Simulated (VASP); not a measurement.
VASP runs on Ta$_{2}$N share one base input (PBE GGA, plane waves, VASP's PBE PAW potentials (set 64)) and change the settings named in each case.

INCAR:
```
ALGO = Normal
EDIFF = 1E-6
ENCUT = 400
GGA = PE
ISIF = 2
ISMEAR = 1
LASPH = .TRUE.
LCHARG = .FALSE.
LMAXMIX = 6
LREAL = .FALSE.
LWAVE = .FALSE.
NELM = 100
PREC = Accurate
SIGMA = 0.272
SYSTEM = Ta2N
```

File KPOINTS:
```
Automatic mesh
0
Gamma
7 7 1
0 0 0
```

POSCAR:
```
Ta2N
32.7021320
  0.0884239291   0.0000000000   0.0000000000
 -0.0442119492   0.0765773620   0.0000000000
  0.0000000000   0.0000000000   0.5000000000
N Ta
1 2
Cartesian
  0.0002017391  -0.0005079376   0.2489115000
  0.0008894668   0.0523590055   0.2855250000
  0.0431208182   0.0247262176   0.2155635000
```

POTCAR, in this order: N Ta_pv (PBE.64 set). Program: vasp_std.

| change | E(σ→0) (eV/atom) | largest force (eV/Å) | −TS (eV) |
|---|---|---|---|
| base run | -10.0391 | 4.807 | -0.0075 |
| EDIFF = 1E-09, ENCUT = 560, KPOINTS 10×10×1 Γ-centred mesh | -10.0409 | [?] | [?] |
| EDIFF = 1E-04, ENCUT = 200, KPOINTS 8×8×1 Γ-centred mesh | -10.1014 | 5.086 | -0.0013 |
| ENCUT = 240, KPOINTS 1×1×1 Γ-centred mesh | -9.1001 | 3.628 | -0.1853 |
| ENCUT = 200, GGA removed, KPOINTS 4×4×1 Γ-centred mesh, POTCAR N Ta_pv (LDA.64 set) | -11.1340 | 5.409 | -0.0310 |
| ENCUT = 280, KPOINTS 8×8×1 Γ-centred mesh | -10.0260 | 4.754 | -0.0003 |
| ENCUT = 320, KPOINTS 6×6×1 Γ-centred mesh | -10.0419 | [?] | [?] |

Q: Some entries are withheld; supply them.

A: 
- EDIFF = 1E-09, ENCUT = 560, KPOINTS 10×10×1 Γ-centred mesh, largest force (eV/Å): 4.646
- EDIFF = 1E-09, ENCUT = 560, KPOINTS 10×10×1 Γ-centred mesh, −TS (eV): 0.0004
- ENCUT = 320, KPOINTS 6×6×1 Γ-centred mesh, largest force (eV/Å): 5.007
- ENCUT = 320, KPOINTS 6×6×1 Γ-centred mesh, −TS (eV): -0.0326

Energies of different potentials or functionals have different zeros.  The cell holds a wide vacuum, so values per volume refer to the whole cell. Unless said otherwise, spin-orbit coupling is left out, though it shifts the bands of the heavy elements here.

Left out are runs that ran out of time, are held back, or changed the cell or the kind of run, fixed moments of cells without a moment, rows past the twelfth, gaps on odd meshes, pressures of charged cells and columns that move by less than the noise.

The cell is a hypothetical single Ta$_{2}$N sheet with vacuum, not the bulk nitride. Its atoms are displaced from their symmetric sites and not relaxed, so the forces are large.
